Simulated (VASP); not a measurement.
Calculation: PBE GGA, VASP's PBE PAW potentials (set 64) (plane waves; VASP).

Input for VASP

**INCAR**
```
SYSTEM = PtS2
PREC = Accurate
ENCUT = 300
EDIFF = 1E-8
NELM = 100
ALGO = Normal
LREAL = .FALSE.
LASPH = .TRUE.
ISMEAR = 0
SIGMA = 0.01
GGA = PE
LMAXMIX = 6
LWAVE = .FALSE.
LCHARG = .FALSE.
ISIF = 2
LEPSILON = .TRUE.
IBRION = 8
NSW = 1
```

File POSCAR:
```
PtS2
1.0
  3.4745710000   0.0000000000   0.0000000000
 -1.7372860000   3.0090670000   0.0000000000
  0.0000000000   0.0000000000   5.4800910000
Pt S
1 2
Cartesian
  0.0000000000   0.0000000000   0.0000000000
  1.7372870706   1.0030213303   4.2726077491
 -0.0000020706   2.0060456697   1.2074832509
```

### KPOINTS
```
K-points
0
gamma
  7 7 4
```

POTCAR, in this order: Pt S (PBE.64 set). Program: vasp_std.

The resulting files:

### OUTCAR
```
 ion  position               nearest neighbor table
   1  0.000  0.000  0.000-   2 2.34   3 2.34   2 2.34   3 2.34   2 2.34   3 2.34
   2  0.667  0.333  0.780-   1 2.34   1 2.34   1 2.34
   3  0.333  0.667  0.220-   1 2.34   1 2.34   1 2.34
  LATTYP: Found a hexagonal cell.
 ALAT       =     3.4745710000
 C/A-ratio  =     1.5771993147
 Subroutine PRICEL returns:
 Original cell was already a primitive cell.
 Subroutine GETGRP returns: Found 12 space group operations
The static configuration has the point symmetry D_3d.
The dynamic configuration has the point symmetry D_3d.
 Subroutine INISYM returns: Found 12 space group operations
 Subroutine IBZKPT returns following result:
 Found     28 irreducible k-points:

 Following reciprocal coordinates:
            Coordinates               Weight
  0.000000  0.000000  0.000000      1.000000
  0.142857 -0.000000  0.000000      6.000000
  0.285714 -0.000000  0.000000      6.000000
  0.428571  0.000000  0.000000      6.000000
  0.142857  0.142857  0.000000      6.000000
  0.285714  0.142857  0.000000     12.000000
  0.428571  0.142857  0.000000      6.000000
  0.285714  0.285714  0.000000      6.000000
  0.000000  0.000000  0.250000      2.000000
  0.142857 -0.000000  0.250000      6.000000
  0.000000  0.142857  0.250000      6.000000
  0.285714 -0.000000  0.250000      6.000000
  0.000000  0.285714  0.250000      6.000000
  0.428571  0.000000  0.250000      6.000000
  0.000000  0.428571  0.250000      6.000000
  0.142857  0.142857  0.250000     12.000000
  0.285714  0.142857  0.250000     12.000000
 -0.142857  0.428571  0.250000     12.000000
  0.428571  0.142857  0.250000     12.000000
  0.285714  0.285714  0.250000     12.000000
  0.000000  0.000000  0.500000      1.000000
  0.142857 -0.000000  0.500000      6.000000
  0.285714 -0.000000  0.500000      6.000000
  0.428571  0.000000  0.500000      6.000000
  0.142857  0.142857  0.500000      6.000000
  0.285714  0.142857  0.500000     12.000000
  0.428571  0.142857  0.500000      6.000000
  0.285714  0.285714  0.500000      6.000000
 Subroutine IBZKPT_HF returns following result:
   k-points           NKPTS =     28   k-points in BZ     NKDIM =     28   number of bands    NBANDS=     15
   number of dos      NEDOS =    301   number of ions     NIONS =      3
   total plane-waves  NPLWV =  12800
   dimension x,y,z NGX =    20 NGY =   20 NGZ =   32
   dimension x,y,z NGXF=    40 NGYF=   40 NGZF=   64
   ions per type =               1   2
   PREC   = accura    normal or accurate (medium, high low for compatibility)
   ISTART =      0    job   : 0-new  1-cont  2-samecut
   ICHARG =      2    charge: 1-file 2-atom 10-const
   ISPIN  =      1    spin polarized calculation?
   LNONCOLLINEAR =      F non collinear calculations
   LSORBIT =      F    spin-orbit coupling
   INIWAV =      1    electr: 0-lowe 1-rand  2-diag
   ENCUT  =  300.0 eV  22.05 Ry    4.70 a.u.   4.91  4.91  7.74*2*pi/ulx,y,z
   NELM   =    100;   NELMIN=  2; NELMDL= -5     # of ELM steps
   EDIFF  = 0.1E-07   stopping-criterion for ELM
   LREAL  =      F    real-space projection
   NLSPLINE    = F    spline interpolate recip. space projectors
   LMAXMIX     =    6 max onsite mixed and CHGCAR
   VOSKOWN=      0    Vosko Wilk Nusair interpolation
   EDIFFG = 0.1E-06   stopping-criterion for IOM
   NSW    =      1    number of steps for IOM
   NBLOCK =      1;   KBLOCK =      1    inner block; outer block
   IBRION =      8    ionic relax: 0-MD 1-quasi-New 2-CG
   NFREE  =      0    steps in history (QN), initial steepest desc. (CG)
   ISIF   =      2    stress and relaxation
   ISYM   =      2    0-nonsym 1-usesym 2-fastsym
   TEIN   =    0.0    initial temperature
...
```

### OSZICAR
```
...
RMM:  14    -0.240626727178E+01   -0.71520E-06   -0.14751E-06  2860   0.184E-04    0.426E-06
 Linear response to external field, progress :
  Direction:   3
       N       E                     dE             d eps       ncg     rms          rms(c)
RMM:   1    -0.137324952471E+01   -0.13732E+01   -0.77792E+00  1692   0.596E+00
RMM:   2    -0.151575803377E+01   -0.14251E+00   -0.49002E-02  1389   0.118E+00    0.370E+00
RMM:   3    -0.100014264809E+01    0.51562E+00   -0.16623E+00  1404   0.573E+00    0.163E+00
RMM:   4    -0.962174012855E+00    0.37969E-01   -0.93291E-02  1340   0.166E+00    0.766E-01
RMM:   5    -0.982300282327E+00   -0.20126E-01   -0.20928E-02  1352   0.798E-01    0.285E-01
RMM:   6    -0.990664237647E+00   -0.83640E-02   -0.93202E-04  1380   0.197E-01    0.150E-01
RMM:   7    -0.996549275836E+00   -0.58850E-02   -0.30334E-04  1339   0.122E-01    0.352E-02
RMM:   8    -0.995757300880E+00    0.79197E-03   -0.12517E-05  1389   0.258E-02    0.198E-02
RMM:   9    -0.996205730594E+00   -0.44843E-03   -0.88487E-06  1326   0.178E-02    0.512E-03
RMM:  10    -0.996201314425E+00    0.44162E-05   -0.14914E-05  1434   0.354E-03    0.356E-03
RMM:  11    -0.996222832613E+00   -0.21518E-04   -0.86692E-06  1390   0.171E-03    0.485E-04
RMM:  12    -0.996225662141E+00   -0.28295E-05   -0.57272E-07  1400   0.493E-04    0.203E-04
RMM:  13    -0.996224634358E+00    0.10278E-05   -0.10343E-06  1223   0.198E-04    0.101E-04
RMM:  14    -0.996224336523E+00    0.29783E-06    0.52289E-08  1151   0.172E-04    0.372E-05
RMM:  15    -0.996223828433E+00    0.50809E-06   -0.90965E-07   449   0.110E-04    0.138E-05
RMM:  16    -0.996223555013E+00    0.27342E-06   -0.10968E-07   399   0.112E-04    0.212E-06
 Linear response DOF=           4
 Linear response progress:
  Degree of freedom:   1/  4
       N       E                     dE             d eps       ncg     rms          rms(c)
RMM:   1    -0.251648834891E+00   -0.25165E+00   -0.24789E-01  3134   0.387E+00
RMM:   2    -0.241874680556E+00    0.97742E-02   -0.87391E-03  2728   0.630E-01    0.257E-01
RMM:   3    -0.241596143030E+00    0.27854E-03   -0.63117E-04  2873   0.169E-01    0.153E-01
RMM:   4    -0.242252907629E+00   -0.65676E-03   -0.87173E-04  2896   0.183E-01    0.305E-02
RMM:   5    -0.242310107912E+00   -0.57200E-04   -0.12102E-04  2861   0.598E-02    0.125E-02
RMM:   6    -0.242381521319E+00   -0.71413E-04   -0.67595E-06  2995   0.124E-02    0.163E-03
RMM:   7    -0.242367055451E+00    0.14466E-04   -0.17646E-06  3044   0.429E-03    0.125E-03
RMM:   8    -0.242358540301E+00    0.85151E-05   -0.59911E-07  2958   0.202E-03    0.247E-04
RMM:   9    -0.242355690151E+00    0.28502E-05   -0.86728E-07  3119   0.774E-04    0.122E-04
RMM:  10    -0.242355917593E+00   -0.22744E-06   -0.22203E-07  3338   0.207E-04    0.875E-05
RMM:  11    -0.242356479787E+00   -0.56219E-06   -0.48593E-08  3570   0.134E-04    0.348E-05
RMM:  12    -0.242356817516E+00   -0.33773E-06   -0.43236E-08  3742   0.113E-04    0.387E-06
RMM:  13    -0.242356829130E+00   -0.11614E-07   -0.37028E-08  4071   0.727E-05    0.232E-06
RMM:  14    -0.242356820798E+00    0.83313E-08   -0.15514E-08  4120   0.630E-05    0.192E-06
 Linear response progress:
  Degree of freedom:   2/  4
       N       E                     dE             d eps       ncg     rms          rms(c)
RMM:   1    -0.277159981542E+00   -0.27716E+00   -0.25560E-01  1537   0.391E+00
RMM:   2    -0.265990231419E+00    0.11170E-01   -0.99985E-03  1274   0.706E-01    0.291E-01
RMM:   3    -0.265549120047E+00    0.44111E-03   -0.12995E-03  1317   0.229E-01    0.155E-01
RMM:   4    -0.265860499932E+00   -0.31138E-03   -0.54534E-04  1346   0.147E-01    0.643E-02
RMM:   5    -0.266153390552E+00   -0.29289E-03   -0.43142E-05  1353   0.488E-02    0.242E-02
RMM:   6    -0.266266316719E+00   -0.11293E-03   -0.16887E-05  1313   0.269E-02    0.302E-03
RMM:   7    -0.266251961804E+00    0.14355E-04   -0.27476E-07  1407   0.460E-03    0.260E-03
RMM:   8    -0.266230200875E+00    0.21761E-04   -0.18823E-07  1374   0.247E-03    0.882E-04
RMM:   9    -0.266234361887E+00   -0.41610E-05   -0.10395E-08  1391   0.595E-04    0.273E-04
RMM:  10    -0.266234575939E+00   -0.21405E-06   -0.22325E-08  1367   0.409E-04    0.110E-04
RMM:  11    -0.266234674306E+00   -0.98367E-07   -0.44165E-08  1460   0.984E-05    0.648E-05
RMM:  12    -0.266234989190E+00   -0.31488E-06   -0.82603E-08  1413   0.716E-05    0.571E-06
RMM:  13    -0.266234933313E+00    0.55877E-07   -0.55390E-08  1512   0.393E-05    0.484E-06
RMM:  14    -0.266234899385E+00    0.33928E-07    0.25390E-08  1262   0.327E-05    0.160E-06
RMM:  15    -0.266234906521E+00   -0.71359E-08    0.97659E-09  1136   0.314E-05    0.321E-07
 Linear response progress:
  Degree of freedom:   3/  4
       N       E                     dE             d eps       ncg     rms          rms(c)
RMM:   1    -0.998400477883E-01   -0.99840E-01    0.24318E-02  7101   0.236E+00
RMM:   2    -0.982415100457E-01    0.15985E-02   -0.25462E-03  4612   0.341E-01    0.179E-01
RMM:   3    -0.984337765709E-01   -0.19227E-03   -0.10074E-04  4858   0.667E-02    0.101E-01
RMM:   4    -0.987516790743E-01   -0.31790E-03   -0.65988E-05  4918   0.478E-02    0.114E-02
RMM:   5    -0.986964467755E-01    0.55232E-04    0.38695E-08  5069   0.117E-02    0.402E-03
RMM:   6    -0.986857396933E-01    0.10707E-04   -0.15231E-05  5146   0.299E-03    0.214E-03
RMM:   7    -0.986957102567E-01   -0.99706E-05   -0.45922E-06  4831   0.167E-03    0.300E-04
RMM:   8    -0.986935013214E-01    0.22089E-05   -0.94535E-07  5264   0.422E-04    0.123E-04
RMM:   9    -0.986922852108E-01    0.12161E-05   -0.77243E-07  5324   0.229E-04    0.373E-05
RMM:  10    -0.986925909422E-01   -0.30573E-06   -0.45130E-07  7124   0.906E-05    0.150E-05
RMM:  11    -0.986926934388E-01   -0.10250E-06    0.12563E-07  7393   0.664E-05    0.687E-06
RMM:  12    -0.986927381239E-01   -0.44685E-07    0.97141E-08  7472   0.622E-05    0.111E-06
RMM:  13    -0.986927301178E-01    0.80061E-08    0.93478E-08  7383   0.589E-05    0.710E-07
 Linear response progress:
  Degree of freedom:   4/  4
       N       E                     dE             d eps       ncg     rms          rms(c)
RMM:   1    -0.124959130107E+00   -0.12496E+00    0.43975E-03  1924   0.229E+00
RMM:   2    -0.121866977021E+00    0.30922E-02   -0.24976E-03  1307   0.340E-01    0.284E-01
RMM:   3    -0.121728322990E+00    0.13865E-03   -0.20715E-04  1365   0.846E-02    0.172E-01
RMM:   4    -0.121744861772E+00   -0.16539E-04   -0.78279E-05  1378   0.629E-02    0.467E-02
RMM:   5    -0.121793980442E+00   -0.49119E-04   -0.18123E-05  1381   0.277E-02    0.103E-02
RMM:   6    -0.121806283091E+00   -0.12303E-04   -0.81246E-07  1409   0.550E-03    0.369E-03
RMM:   7    -0.121809587562E+00   -0.33045E-05   -0.26660E-07  1389   0.249E-03    0.102E-03
RMM:   8    -0.121808791779E+00    0.79578E-06   -0.15054E-08  1407   0.739E-04    0.519E-04
RMM:   9    -0.121808198474E+00    0.59331E-06    0.35826E-09  1356   0.507E-04    0.112E-04
RMM:  10    -0.121808508388E+00   -0.30991E-06   -0.10057E-08  1423   0.133E-04    0.422E-05
RMM:  11    -0.121808776867E+00   -0.26848E-06   -0.10715E-07  1293   0.112E-04    0.113E-05
RMM:  12    -0.121808741680E+00    0.35187E-07    0.94719E-08  1494   0.408E-05    0.628E-06
RMM:  13    -0.121808726324E+00    0.15356E-07    0.26682E-08  1303   0.323E-05    0.113E-06
RMM:  14    -0.121808733291E+00   -0.69670E-08    0.17072E-08  1161   0.253E-05    0.638E-07
 Linear response finished
```

File OUTCAR:
```
------------------------ aborting loop because EDIFF is reached ----------------------------------------

 HEAD OF MICROSCOPIC STATIC DIELECTRIC TENSOR (INDEPENDENT PARTICLE, excluding Hartree and local field effects)
 ------------------------------------------------------
          16.135832    -0.000003     0.000000
          -0.000003    16.135834     0.000000
          -0.000000    -0.000000    10.586222
 ------------------------------------------------------

 MACROSCOPIC STATIC DIELECTRIC TENSOR (including local field effects in DFT)
 ------------------------------------------------------
          15.018141    -0.000002     0.000000
          -0.000002    15.018143     0.000000
           0.000000     0.000000     6.935339
 ------------------------------------------------------

 PIEZOELECTRIC TENSOR (including local field effects)  for field in x, y, z        (e  Angst)
          XX          YY          ZZ          XY          YZ          ZX
  --------------------------------------------------------------------------------
  x     0.00000     0.00000     0.00000     0.00000     0.00000     0.00000
  y     0.00000     0.00000     0.00000     0.00000     0.00000     0.00000
  z     0.00000     0.00000     0.00000     0.00000     0.00000     0.00000

 PIEZOELECTRIC TENSOR (including local field effects)  for field in x, y, z        (C/m^2)
          XX          YY          ZZ          XY          YZ          ZX
  --------------------------------------------------------------------------------
  x     0.00000     0.00000     0.00000     0.00000     0.00000     0.00000
  y     0.00000     0.00000     0.00000     0.00000     0.00000     0.00000
  z     0.00000     0.00000     0.00000     0.00000     0.00000     0.00000

 BORN EFFECTIVE CHARGES (including local field effects) (in |e|, cummulative output)
 ---------------------------------------------------------------------------------
 ion    1
    1     2.64038    -0.00000     0.00000
    2    -0.00000     2.64039     0.00000
    3     0.00000     0.00000    -0.10968
 ion    2
    1    -1.32019     0.00000     0.00000
    2     0.00000    -1.32019     0.00000
    3     0.00000    -0.00000     0.05484
 ion    3
    1    -1.32019     0.00000     0.00000
    2     0.00000    -1.32019     0.00000
    3     0.00000    -0.00000     0.05484

   1 f  =   10.774095 THz    67.695632 2PiTHz  359.385110 cm-1    44.558055 meV
             X         Y         Z           dx          dy          dz
      0.000000  0.000000  0.000000     0.000000    0.000000    0.000000
      1.737287  1.003021  4.272608     0.000000    0.000000   -0.707107
     -0.000002  2.006046  1.207483    -0.000000   -0.000000    0.707107

   2 f  =   10.397929 THz    65.332117 2PiTHz  346.837592 cm-1    43.002361 meV
             X         Y         Z           dx          dy          dz
      0.000000  0.000000  0.000000    -0.262669    0.422538   -0.000000
      1.737287  1.003021  4.272608     0.323832   -0.520928    0.000000
     -0.000002  2.006046  1.207483     0.323832   -0.520928    0.000000

   3 f  =   10.397927 THz    65.332105 2PiTHz  346.837528 cm-1    43.002353 meV
             X         Y         Z           dx          dy          dz
      0.000000  0.000000  0.000000    -0.422538   -0.262669    0.000000
      1.737287  1.003021  4.272608     0.520928    0.323832   -0.000000
     -0.000002  2.006046  1.207483     0.520928    0.323832   -0.000000

   4 f  =   10.259180 THz    64.460326 2PiTHz  342.209393 cm-1    42.428538 meV
             X         Y         Z           dx          dy          dz
      0.000000  0.000000  0.000000     0.000000    0.000000    0.497577
      1.737287  1.003021  4.272608     0.000000    0.000000   -0.613358
     -0.000002  2.006046  1.207483    -0.000000   -0.000000   -0.613358

   5 f  =    9.809931 THz    61.637616 2PiTHz  327.224084 cm-1    40.570597 meV
             X         Y         Z           dx          dy          dz
      0.000000  0.000000  0.000000    -0.000000   -0.000000    0.000000
      1.737287  1.003021  4.272608     0.373316   -0.600529   -0.000000
     -0.000002  2.006046  1.207483    -0.373316    0.600529    0.000000

   6 f  =    9.809929 THz    61.637604 2PiTHz  327.224023 cm-1    40.570590 meV
             X         Y         Z           dx          dy          dz
      0.000000  0.000000  0.000000    -0.000000    0.000000   -0.000000
      1.737287  1.003021  4.272608     0.600529    0.373316    0.000000
     -0.000002  2.006046  1.207483    -0.600529   -0.373316    0.000000

   7 f/i=    0.001475 THz     0.009268 2PiTHz    0.049203 cm-1     0.006100 meV
             X         Y         Z           dx          dy          dz
      0.000000  0.000000  0.000000    -0.742229   -0.448957   -0.000000
      1.737287  1.003021  4.272608    -0.301021   -0.182080   -0.000000
     -0.000002  2.006046  1.207483    -0.301021   -0.182080   -0.000000

   8 f/i=    0.001475 THz     0.009268 2PiTHz    0.049203 cm-1     0.006100 meV
             X         Y         Z           dx          dy          dz
      0.000000  0.000000  0.000000    -0.448957    0.742229    0.000000
      1.737287  1.003021  4.272608    -0.182080    0.301021    0.000000
     -0.000002  2.006046  1.207483    -0.182080    0.301021    0.000000

   9 f/i=    0.002040 THz     0.012817 2PiTHz    0.068041 cm-1     0.008436 meV
             X         Y         Z           dx          dy          dz
      0.000000  0.000000  0.000000     0.000000   -0.000000    0.867420
      1.737287  1.003021  4.272608     0.000000   -0.000000    0.351840
     -0.000002  2.006046  1.207483     0.000000   -0.000000    0.351840

 MACROSCOPIC STATIC DIELECTRIC TENSOR IONIC CONTRIBUTION
 ------------------------------------------------------
           1.030945    -0.000000     0.000000
          -0.000000     1.030945     0.000000
           0.000000     0.000000     0.001827
 ------------------------------------------------------

 ELASTIC MODULI CONTR FROM IONIC RELAXATION (kBar)
 Direction    XX          YY          ZZ          XY          YZ          ZX
 --------------------------------------------------------------------------------
 XX       -1281.4818   -567.5395   -947.6722      0.0002    601.4722     -0.0003
...
```
(Selected blocks of OUTCAR.)

**OUTCAR**
```
 val. band max:        5.8967045648   @ k =   0.0000   0.1429   0.2500

 cond. band min:       7.1188152219   @ k =   0.0000   0.2857   0.2500


 Fermi energy:         5.9565024624

 k-point     1 :       0.0000    0.0000    0.0000
  band No.  band energies     occupation
      1      -9.2458      2.00000
      2      -6.4371      2.00000
      3      -0.7015      2.00000
      4      -0.6476      2.00000
      5      -0.6476      2.00000
      6       2.2306      2.00000
      7       2.2306      2.00000
      8       4.2424      2.00000
      9       5.1777      2.00000
     10       5.1777      2.00000
     11       5.6620      2.00000
     12       8.7945      0.00000
     13       8.7945      0.00000
     14      11.3298      0.00000
     15      11.8802      0.00000

 k-point     2 :       0.1429   -0.0000    0.0000
  band No.  band energies     occupation
      1      -8.9655      2.00000
      2      -6.5424      2.00000
      3      -0.5543      2.00000
      4      -0.4758      2.00000
      5      -0.4051      2.00000
      6       1.8037      2.00000
      7       2.0465      2.00000
      8       3.6589      2.00000
      9       5.0914      2.00000
     10       5.2234      2.00000
     11       5.8016      2.00000
     12       7.8826      0.00000
     13       8.5562      0.00000
     14      12.3280      0.00000
     15      12.8409      0.00000

 k-point     3 :       0.2857   -0.0000    0.0000
  band No.  band energies     occupation
      1      -8.2294      2.00000
      2      -6.7687      2.00000
      3      -0.4250      2.00000
      4      -0.1364      2.00000
      5       0.3920      2.00000
      6       0.6982      2.00000
      7       1.9581      2.00000
      8       3.0903      2.00000
      9       4.5650      2.00000
     10       4.7612      2.00000
     11       5.1071      2.00000
     12       7.8118      0.00000
     13       8.5529      0.00000
     14      11.7547      0.00000
     15      13.8462      0.00000
...
```

At this cut-off the stress carries a Pulay error, which pulls relaxed volumes low. The dielectric response may not be converged in the k-mesh; for small gaps it tends to come out too large. Unless said otherwise, spin-orbit coupling is left out, though it shifts the bands of the heavy elements here.

The structure comes from a computed database's PtS2 entry; how it stands against other phases isn't given here. Neither the cell nor the atoms were relaxed at this level: the S atoms feel forces of 0.97 eV/Å along c, and the cell is under a pressure of about 11 GPa. The phonon frequencies and dielectric values therefore belong to this compressed structure, not to PtS2 at equilibrium. The run is one of a series of settings (EDIFF = 1E-8, IBRION = 8, ISMEAR = 0, LEPSILON = .TRUE., NSW = 1 against the base run), some of them coarse on purpose.
